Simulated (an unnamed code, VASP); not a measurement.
**Cross-check of ReS between VASP and the unnamed code**

Aim: how closely do two programs agree when they are given the same cell, functional and k mesh? The cell is generated by rule, not measured, and may not be a known phase. The cell is taken from a series of runs on this material, whose earlier steps may have relaxed, scaled, displaced or heated it; both programs get it as it stands.

Program: the unnamed code. Level of theory: plane waves, with VASP 6.6.1 beside it; PBEsol. Results are calculated unless marked as measured.

The structure was built from a prototype and need not be the compound's stable phase.

### Step 1. The structure

Symmetry: F-43m, No. 216, cubic system. The conventional cell has a = 5.210 Å, b = 5.210 Å, c = 5.210 Å, α = 90.00°, β = 90.00°, γ = 90.00°. Nearest to Re lie 4 S at 2.26 Å. Nearest to S lie 4 Re at 2.26 Å. Farther neighbours and most contacts between anions are not listed.

### Step 2. The unnamed code: zone-centre phonons, PBEsol

The unnamed code runs on its default PAW (the set named soft_2) files.

Second derivatives magnify differences that forces hide, and they need a tight electronic threshold.

Input file input.yaml:

```yaml
crystal:
  lattice:
    - [0.0, 2.6047785804, 2.6047785804]
    - [2.6047785804, 0.0, 2.6047785804]
    - [2.6047785804, 2.6047785804, 0.0]
  atoms:
    - { symbol: Re, position: [0.0, 0.0, 0.0] }
    - { symbol: S, position: [0.25, 0.25, 0.25] }
kpoints:
  mp_grid: { grid: [16, 16, 16] }
hamiltonian:
  xc: pbesol
scf:
  occupations: { method: methfessel_paxton, width: 0.15 }
output:
  eigenvalues: true
phonons:
  method: dfpt
  qmesh: [4, 4, 4]
  temperatures: { t_max: 1000, t_step: 50 }
  qpath:
    path:
      - [[0.0, 0.0, 0.0], [-0.5, -0.5, 0.0], [-0.375, -0.375, 0.25]]
      - [[-0.375, 0.0, 0.375], [0.0, 0.0, 0.0], [0.0, 0.0, 0.5], [-0.5, -0.25, 0.25], [-0.5, -0.5, 0.0]]
    npoints: 10
```

Command:

```console
$ dft run input.yaml --threads 4 --pin off --max-ram 8192MiB --backend cpu --events-out ev --progress --plain --runs-dir out
```

Numbers of over 12 decimals in the logs are rounded to 6 here.

Output:

```text
Engine: dft, aarch64-unknown-linux-gnu
Pseudopotentials: kind: paw
Pseudopotential: Re, paw, valence charge 15, recommended cutoff 420 eV (normal), Re.paw
Pseudopotential: S, paw, valence charge 6, recommended cutoff 420 eV (normal), S.paw
Functional definition: PBEsol
  exchange = pbesol_x
  correlation = pbesol_c
Crystal: 2 atoms, lattice volume = 35.346 Å³
Basis set: ecut = 420 eV, 701 PW (Γ), exchange–correlation on 50×50×50 points (8 copies of the dense FFT grid, shifted against one another)
Bands: 15, of which v1, the nominal top of the filled ones, is band 11 counted from 1 (10 counted from 0)
Symmetry: 24 space group operations
k-points: 145 of 4096 (time reversal used)
Non-local potential: Re, projectors of the file, l = 0: 3, l = 1: 2, l = 2: 2, l = 3: 1
Non-local potential: S, projectors of the file, l = 0: 2, l = 1: 2, l = 2: 2
PAW form: soft (Blöchl's): semilocal exchange-correlation on the pseudo side does not see the compensation charge
PAW frozen core: Re, regenerated for the run's functional, and the local potential with it (the file was generated under x = pbe(κ = 0.804, μ = 0.219515), c = pbe(β = 0.066725))
PAW frozen core: S, regenerated for the run's functional, and the local potential with it (the file was generated under x = pbe(κ = 0.804, μ = 0.219515), c = pbe(β = 0.066725))
PAW one-centre angular grid: Re, 590 points (default); XC on 64 Gauss nodes
PAW one-centre angular grid: S, 110 points (default); XC on 64 Gauss nodes
Initial density: superposition of atomic densities (neutral atoms: chi_scale 0, normalization atom), corrected by the library's trained network
Initial wavefunctions: pseudopotential atomic-orbital guess
Functional: x = pbesol(κ = 0.804, μ = 0.123457), c = pbesol(β = 0.046)
SCF iter   1: F=—  HF=-11621.555152 eV  |F-HF|=—  |Δ(HF+E_count)|=         —  Δρ=6.05e-3  dr2=6.07e-3  ethr=1.77e-3  ⟨swp⟩=5.0  Hψ=12090  notcnv=0
preconditioner: auto → Kerker (q_TF=auto, 2.502 Å⁻¹)  [metal: Δε(μ)=0.003 eV  Ē_g=9.764 eV  σ=0.150 eV  W_gap=0.02  n_scr=14 (ndim 8)  ℏωp=22.5 eV  f_vac=0.003  D(μ)=2.61/eV (n_scr^D=26)]
SCF iter   2: F=—  HF=-11621.555094 eV  |F-HF|=—  |Δ(HF+E_count)|=   5.82e-5  S|Δr|=    0.00e0  Δρ=3.56e-3  dr2=2.24e-3  ethr=2.89e-5  ⟨swp⟩=1.4  Hψ=3577  notcnv=0
SCF iter   3: F=—  HF=-11621.555641 eV  |F-HF|=—  |Δ(HF+E_count)|=   5.47e-4  S|Δr|=    0.00e0  Δρ=5.00e-4  dr2=9.45e-5  ethr=1.07e-5  ⟨swp⟩=2.5  Hψ=3344  notcnv=0
SCF iter   4: F=—  HF=-11621.555682 eV  |F-HF|=—  |Δ(HF+E_count)|=   4.14e-5  S|Δr|=    0.00e0  Δρ=2.28e-4  dr2=2.62e-5  ethr=4.50e-7  ⟨swp⟩=2.5  Hψ=3146  notcnv=0
SCF iter   5: F=—  HF=-11621.555687 eV  |F-HF|=—  |Δ(HF+E_count)|=   4.67e-6  S|Δr|=    0.00e0  Δρ=8.90e-5  dr2=3.65e-6  ethr=1.25e-7  ⟨swp⟩=2.1  Hψ=2910  notcnv=0
SCF iter   6: F=—  HF=-11621.555689 eV  |F-HF|=—  |Δ(HF+E_count)|=   1.94e-6  S|Δr|=    0.00e0  Δρ=1.86e-5  dr2=1.13e-7  ethr=1.74e-8  ⟨swp⟩=2.0  Hψ=2862  notcnv=0
SCF iter   7: F=—  HF=-11621.555688 eV  |F-HF|=—  |Δ(HF+E_count)|=   1.08e-6  S|Δr|=    0.00e0  Δρ=3.91e-6  dr2=4.06e-9  ethr=5.36e-10  ⟨swp⟩=2.4  Hψ=3065  notcnv=0
SCF iter   8: F=—  HF=-11621.555688 eV  |F-HF|=—  |Δ(HF+E_count)|=  1.27e-11  S|Δr|=    0.00e0  Δρ=4.84e-7  dr2=1.23e-10  ethr=1.93e-11  ⟨swp⟩=2.8  Hψ=3429  notcnv=0
SCF iter   9: F=-11621.555688 eV  HF=-11621.555688 eV  |F-HF|=1.82e-12  |Δ(HF+E_count)|=    0.00e0  S|Δr|=    0.00e0  Δρ=1.35e-7  dr2=5.20e-12  ethr=1.00e-12  ⟨swp⟩=6.9  Hψ=9496  notcnv=0
SCF 1 converged in 9 iterations: F = -11621.555688 eV  dr2 = 5.20e-12
  greatest PAW one-centre occupation: 0.999 electrons in one spin orbital (limit 2), on the Re atom at site 0 (counted from 0), in its partial waves of l = 0
phonons: the bands overlap, so this run is a metal and interpolates without the dipole-dipole term. If the crystal is really an insulator or semiconductor, its LO-TO splitting is missing
NSCF: frozen V_eff on 145 k-points
NSCF: frozen V_eff on 349 k-points
DFPT response loops at q = (0, 0, 0) (fractional): preconditioner auto → Kerker (q_TF=auto, 2.502 Å⁻¹) (partly filled bands, converged f_vac=0.000); β = 1.00, the filter's whole step (`scf.mixing.beta` (0.50) is not read by the response loops under this deck's `scf.mixing.preconditioner`; to damp them name `kerker` or `kerker_dos`, under which they read `scf.mixing.beta`, and type it under 1.00, their step now; both keys bind the ground state too); Broyden in place of MSR1
NSCF: frozen V_eff on 4352 k-points
DFPT response loops at q = (0, 0, 0.25) (fractional): mixed as the last ones told, above
NSCF: frozen V_eff on 2196 k-points
DFPT response loops at q = (0, 0, -0.5) (fractional): mixed as the last ones told, above
NSCF: frozen V_eff on 2320 k-points
DFPT response loops at q = (0, 0.25, 0.25) (fractional): mixed as the last ones told, above
NSCF: frozen V_eff on 8192 k-points
DFPT response loops at q = (0, 0.25, -0.5) (fractional): mixed as the last ones told, above
NSCF: frozen V_eff on 4352 k-points
DFPT response loops at q = (0, 0.25, -0.25) (fractional): mixed as the last ones told, above
NSCF: frozen V_eff on 1242 k-points
DFPT response loops at q = (0, -0.5, -0.5) (fractional): mixed as the last ones told, above
NSCF: frozen V_eff on 2320 k-points
DFPT response loops at q = (0.25, -0.5, -0.25) (fractional): mixed as the last ones told, above
SCF converged after 9 iterations
Stability not checked: this state was not tested for a lower state beside it, because cold or Methfessel-Paxton smearing, or corrected tetrahedra, fill the levels in a way that the test cannot read (fill_not_monotonic; see scf.lower_state_search)
Free energy (F): -11621.555688 eV
Harris-Foulkes:  -11621.555688 eV  (|F-HF|=1.82e-12)
Internal energy: -11621.553148 eV  (E = F + TS)
E sigma→0 (E₀):  -11621.555053 eV
Entropy (-TS):   -0.002540 eV (-1.270 meV/atom)
Fermi energy:    13.772366 eV
--- Per-component energies (eV) ---
  E_band       = -190.783496
  E_kinetic    = 653.000866
  E_local      = -1397.527449  (includes V_loc(G=0)·N_el)
  E_nonlocal   = 82.145724
  E_hartree    = 507.212244
  E_xc         = -496.961793
  E_vxc        = -391.166421  (∫ρ·V_xc dr)
  E_paw        = -9116.404091  (= ΣΔE_a)
  E_vpaw       = -151.660611  (= ΣTr[D̂ρ^β])
  E_aug_tail   = -0.000070  (compensation charges beyond the density's cutoff)
  E_ewald      = -1853.313789
  E_core_change = 0.295211  (= ΣΔE_core)
  E_smearing   = -0.002540  (= −TS)
  E_closure    = -0.000000  (closes the sum)
  Σ components = -11621.555688   (vs F -11621.555688, Δ=0.00e0)
--- Band table (eV; the first three rows and the last of 145) ---
  k-point 0: bands = [... 7 lower, 7.5035, 12.6200, 12.6200, 14.9939, 18.6279, 18.6279, 18.6279, 21.9869]
  k-point 1: bands = [... 7 lower, 7.5273, 12.5960, 12.5960, 15.1582, 18.4486, 18.6412, 18.6412, 21.7058]
  k-point 2: bands = [... 7 lower, 7.5940, 12.5423, 12.5423, 15.5970, 17.9432, 18.6208, 18.6208, 21.0831]
  k-point 144: bands = [... 7 lower, 9.0853, 11.1326, 12.3445, 13.7315, 14.9939, 16.5242, 21.5390, 21.7934]
--- Phonons (Γ-DFPT): 2 representative perturbations + reference (Σ response iterations 6) ---
  ASR residual: 6.791e-5 → 0.000e0 eV/Å²; symmetrization residual: 1.016e-6 eV/Å²
  ASR residual per site (eV/Å²): 6.79e-5 8.96e-6
  Γ frequencies (cm⁻¹): 0.00 0.00 0.00 412.86 412.86 412.86
--- Phonons (arbitrary-q DFPT): 8 irreducible q on the 4×4×4 mesh ---
  q = [0.0000, 0.0000, 0.0000] (star 1, of the zone-centre solve; hermiticity 1.19e-7, symmetrization 1.89e-14): 0.00 0.00 0.00 412.86 412.86 412.86
  q = [0.0000, 0.0000, 0.2500] (star 8, 2 solved perturbations on 2176 of 4096 k-point pairs; hermiticity 3.76e-7, symmetrization 6.11e-14): -38.40 -38.40 92.23 371.17 402.25 402.25
  q = [0.0000, 0.0000, -0.5000] (star 4, 2 solved perturbations on 1098 of 4096 k-point pairs; hermiticity 2.55e-7, symmetrization 7.38e-14): -21.18 -21.18 120.17 408.43 408.43 412.49
  q = [0.0000, 0.2500, 0.2500] (star 6, 4 solved perturbations in 3616 linear systems a pass and spin channel, the states on 1160 of 4096 k-point pairs; hermiticity 4.51e-7, symmetrization 2.42e-14): -26.40 -26.40 107.42 374.75 374.75 409.27
  q = [0.0000, 0.2500, -0.5000] (star 24, 4 solved perturbations in 12544 linear systems a pass and spin channel, the states on 4096 of 4096 k-point pairs; hermiticity 3.27e-7, symmetrization 8.48e-14): -79.76 -35.11 139.76 377.55 385.99 398.98
  q = [0.0000, 0.2500, -0.2500] (star 12, 4 solved perturbations in 6672 linear systems a pass and spin channel, the states on 2176 of 4096 k-point pairs; hermiticity 3.18e-7, symmetrization 2.51e-14): -82.93 -34.69 133.29 379.73 387.55 399.45
  q = [0.0000, -0.5000, -0.5000] (star 3, 4 solved perturbations in 1940 linear systems a pass and spin channel, the states on 621 of 4096 k-point pairs; hermiticity 8.84e-7, symmetrization 9.64e-14): 41.74 41.74 136.67 386.10 386.10 397.32
  q = [0.2500, -0.5000, -0.2500] (star 6, 4 solved perturbations in 3498 linear systems a pass and spin channel, the states on 1160 of 4096 k-point pairs; hermiticity 6.55e-7, symmetrization 3.47e-14): -112.69 -75.06 154.36 363.28 390.19 395.85
  sum rule: each row above includes the acoustic sum rule's correction from the zone centre's row sums; it moved no ω² by more than (0.31 cm⁻¹)²
  mesh force constants: q→R imaginary residual 2.93e-18; ASR residual 6.791e-5 → 0.000e0 eV/Å²; symmetrization residual 1.243e-14 eV/Å²
  interpolated dispersion: 62 rows × 6 modes
  density of states and harmonic sums: on the 20×20×20 q-mesh, interpolated from the force constants of a 4×4×4 supercell (no non-analytic term)
  largest difference from the sums on the solved wave vectors: F 4.29e-3 eV, S 4.91e-6 and C_V 3.65e-7 eV/K
  zero-point energy: 0.080535 eV/cell   skipped modes (ω ≤ 0): 481, of them read as no rigid motion or as one in doubt: 478 (1.925e0 modes/cell left out, lowest -112.69 cm⁻¹)   left out of the sums: 3.21e-1 of the cell's modes: C_V's classical limit lies that fraction below 3 k_B per atom; for a crystal, a wire or a layer, F and S can be off by more, and a phonons.interpolated_qmesh denser along its periods is the remedy for the sampling
```

Wall time 7.7 min (4 threads of Arm Neoverse V1, shared host); peak memory 4.6 GiB.

The column dr2 measures how far the density is from self-consistency, as an energy; F and HF (Harris–Foulkes) agree once it is small.

(Continued in part 2 of 2.)

[Lines on the potential files, build, host, timing and source positions are cut from VASP's logs without a mark.]

[Logs are printed without paths, hosts, clocks, repeated set-up lines and the standing remarks that a program may print on its own settings, such as how far it seeks lower states.]

[Hosts, paths, dates, database ids (printed as entryN), source tags and the programs' standing remarks are cut or masked in the printed files.]

[VASP runs that did not converge can be left out without a line of their own.]
